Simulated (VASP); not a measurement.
A convergence study with VASP on Ni$_{3}$Fe (L1_2): a few settings are varied, all else stays as given below, so the limit is that of these other settings. The cell's lengths are 1 % over those of the tabulated start and one atom is moved, so it is off equilibrium.

```
FeNi3
1.0
    3.58550     0.00000     0.00000
    0.00000     3.58550     0.00000
    0.00000     0.00000     3.58550
Fe Ni
1 3
Direct
  0.00000   0.00000   0.00000
  0.00000   0.50000   0.50000
  0.50000   0.00000   0.50000
  0.51690   0.50000   0.00000
```
Starting moments (μB, in the order of the record's atoms Fe Ni Ni Ni): 3.0 0.7 0.7 0.7.

All values below come from PBE GGA, VASP's PBE PAW potentials (set 64) (plane waves; VASP). The last row used: ADDGRID = .TRUE., 500 eV cut-off, 10×10×10 Γ-centred mesh, first-order Methfessel-Paxton smearing of 0.10 eV, potentials Fe Ni.

| setting | E (eV/atom) | pressure (GPa) | largest force (eV/Å) | moment (μB) | plane waves |
|---|---|---|---|---|---|
| ADDGRID = unset, ENCUT = 200, PREC = Low | -5.7434 | -118.00 | 0.173 | 4.628 | 306 |
| ADDGRID = unset, ENCUT = 200, PREC = Normal | ___ | ___ | ___ | 4.628 | 306 |
| ADDGRID = .TRUE., ENCUT = 200, PREC = Normal | ___ | ___ | ___ | 4.628 | 306 |
| ADDGRID = .TRUE., ENCUT = 200, PREC = Accurate | -5.7240 | -120.15 | 0.185 | 4.626 | 306 |
| ADDGRID = unset, ENCUT = 300, PREC = Low | -6.2510 | -6.08 | 0.419 | 4.815 | 554 |
| ADDGRID = unset, ENCUT = 300, PREC = Normal | -6.2475 | -6.55 | 0.416 | 4.814 | 554 |
| ADDGRID = .TRUE., ENCUT = 300, PREC = Normal | -6.2476 | -6.57 | 0.416 | 4.814 | 554 |
| ADDGRID = .TRUE., ENCUT = 300, PREC = Accurate | -6.2478 | -6.56 | 0.416 | 4.814 | 554 |
| ADDGRID = unset, ENCUT = 400, PREC = Low | -6.2424 | -6.26 | 0.422 | 4.811 | 862 |
| ADDGRID = unset, ENCUT = 400, PREC = Normal | -6.2389 | -6.77 | 0.420 | 4.811 | 862 |
| ADDGRID = .TRUE., ENCUT = 400, PREC = Normal | -6.2390 | -6.75 | 0.418 | 4.811 | 862 |
| ADDGRID = .TRUE., ENCUT = 400, PREC = Accurate | -6.2390 | -6.75 | 0.418 | 4.811 | 862 |
| ADDGRID = unset, ENCUT = 500, PREC = Low | -6.2416 | -5.71 | 0.422 | 4.810 | 1189 |
| ADDGRID = unset, ENCUT = 500, PREC = Normal | -6.2381 | -6.21 | 0.419 | 4.809 | 1189 |
| ADDGRID = .TRUE., ENCUT = 500, PREC = Normal | -6.2381 | -6.21 | 0.418 | 4.809 | 1189 |
| ADDGRID = .TRUE., ENCUT = 500, PREC = Accurate | -6.2381 | -6.21 | 0.418 | 4.809 | 1189 |

### Question
Fill in the missing entries.

### Answer

- ADDGRID = unset, ENCUT = 200, PREC = Normal, E (eV/atom): -5.7406
- ADDGRID = unset, ENCUT = 200, PREC = Normal, pressure (GPa): -118.35
- ADDGRID = unset, ENCUT = 200, PREC = Normal, largest force (eV/Å): 0.167
- ADDGRID = .TRUE., ENCUT = 200, PREC = Normal, E (eV/atom): -5.7401
- ADDGRID = .TRUE., ENCUT = 200, PREC = Normal, pressure (GPa): -118.56
- ADDGRID = .TRUE., ENCUT = 200, PREC = Normal, largest force (eV/Å): 0.159

Left out are rungs that failed or repeat a setting and relaxations that didn't move; long series are thinned to 24 rows.

The compound is Ni3Fe in the L1_2 structure. The cell was not relaxed at this level, it is distorted from the ideal structure. The spin order is the one that the start imposed; others were not tried in this run.
